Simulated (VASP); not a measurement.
Computed with rev-vdW-DF2, VASP's PBE PAW potentials (set 64) (plane waves; VASP).

The input files of a VASP run:

POSCAR:
```
TiN
1
    0.0000000000     2.1154381240     2.1154381240
    2.1154381240     0.0000000000     2.1154381240
    2.1154381240     2.1154381240     0.0000000000
Ti N
1 1
Direct
  0.0000000000   0.0000000000   0.0000000000
  0.5000000000   0.5000000000   0.5000000000
```

KPOINTS:
```
kpoints
0
Gamma
  17 17 17
0 0 0
```

**INCAR**
```
AGGAC  =  0.0
ALGO  =  Normal
EDIFF  =  1E-7
ENCUT  =  520
GGA  =  MK
ISIF  =  2
ISMEAR  =  -5
LASPH  =  T
LCHARG  =  T
LMAXMIX  =  4
LORBIT  =  11
LREAL  =  F
LUSE_VDW  =  T
LWAVE  =  F
NEDOS  =  601
NELM  =  100
PARAM1  =  0.1234568
PARAM2  =  0.7114
PREC  =  Accurate
SYSTEM  =  TiN
ZAB_VDW  =  -1.8867
```

POTCAR, in this order: Ti_sv N (PBE.64 set). Program: vasp_std.

Output of the run:

File OSZICAR:
```
       N       E                     dE             d eps       ncg     rms          rms(c)
DAV:   1     0.147987622161E+03    0.14799E+03   -0.90171E+03  3960   0.170E+03
DAV:   2    -0.790452716321E+01   -0.15589E+03   -0.15005E+03  4148   0.423E+02
DAV:   3    -0.207457939127E+02   -0.12841E+02   -0.12630E+02  4876   0.119E+02
DAV:   4    -0.214162651258E+02   -0.67047E+00   -0.66397E+00  5428   0.255E+01
DAV:   5    -0.214349678235E+02   -0.18703E-01   -0.18714E-01  5100   0.386E+00    0.187E+01
DAV:   6    -0.165823630416E+02    0.48526E+01   -0.32051E+01  4856   0.718E+01    0.678E+00
DAV:   7    -0.162778299768E+02    0.30453E+00   -0.35233E+00  4624   0.242E+01    0.498E+00
DAV:   8    -0.163240119270E+02   -0.46182E-01   -0.98262E-01  4336   0.144E+01    0.326E+00
DAV:   9    -0.162478838013E+02    0.76128E-01   -0.20380E-01  4316   0.698E+00    0.109E+00
DAV:  10    -0.162441381411E+02    0.37457E-02   -0.69752E-02  4312   0.394E+00    0.533E-01
DAV:  11    -0.162427003439E+02    0.14378E-02   -0.71079E-03  4484   0.119E+00    0.133E-01
DAV:  12    -0.162426140218E+02    0.86322E-04   -0.99626E-04  5404   0.497E-01    0.407E-02
DAV:  13    -0.162426020817E+02    0.11940E-04   -0.14280E-04  4996   0.176E-01    0.119E-02
DAV:  14    -0.162426021875E+02   -0.10587E-06   -0.64686E-06  4684   0.313E-02    0.253E-03
DAV:  15    -0.162426019092E+02    0.27838E-06   -0.75103E-07  4828   0.107E-02    0.134E-03
DAV:  16    -0.162426019619E+02   -0.52730E-07   -0.63599E-08  2148   0.303E-03
   1 F= -.16242602E+02 E0= -.16242602E+02  d E =0.000000E+00
```

File OUTCAR:
```
------------------------ aborting loop because EDIFF is reached ----------------------------------------
  FORCE on cell =-STRESS in cart. coord.  units (eV):
  Direction    XX          YY          ZZ          XY          YZ          ZX
  --------------------------------------------------------------------------------------
  Total       -0.0088326     -0.0088326     -0.0088326      0.0000000      0.0000000      0.0000000
  in kB       -0.7474223     -0.7474223     -0.7474223      0.0000000      0.0000000      0.0000000
  external PRESSURE =      -0.7474223 kB  Pullay stress =       0.0000000 kB
  volume of cell :       18.93
      direct lattice vectors                 reciprocal lattice vectors
     0.000000000  2.115438124  2.115438124    -0.236357658  0.236357658  0.236357658
     2.115438124  0.000000000  2.115438124     0.236357658 -0.236357658  0.236357658
     2.115438124  2.115438124  0.000000000     0.236357658  0.236357658 -0.236357658
 POSITION                                       TOTAL-FORCE (eV/Angst)
 -----------------------------------------------------------------------------------
      0.00000      0.00000      0.00000        -0.000000      0.000000     -0.000000
      2.11544      2.11544      2.11544         0.000000     -0.000000      0.000000
 -----------------------------------------------------------------------------------
    total drift:                                0.000000     -0.000000     -0.000000
  FREE ENERGIE OF THE ION-ELECTRON SYSTEM (eV)
  ---------------------------------------------------
  free  energy   TOTEN  =       -16.2426019619 eV

  energy  without entropy=      -16.2426019619  energy(sigma->0) =      -16.24260196

 total charge

# of ion       s       p       d       tot
------------------------------------------
    1        2.184   6.233   1.993  10.410
    2        1.243   2.518   0.000   3.762
--------------------------------------------------
tot          3.427   8.752   1.993  14.171
```
(Selected blocks of OUTCAR.)

For a metal the tetrahedron method with Blöchl corrections gives inexact stress and forces.

The compound is TiN in the rock salt structure. It was relaxed first. The electron count is odd and the run is not spin-polarised, which forces a metal.
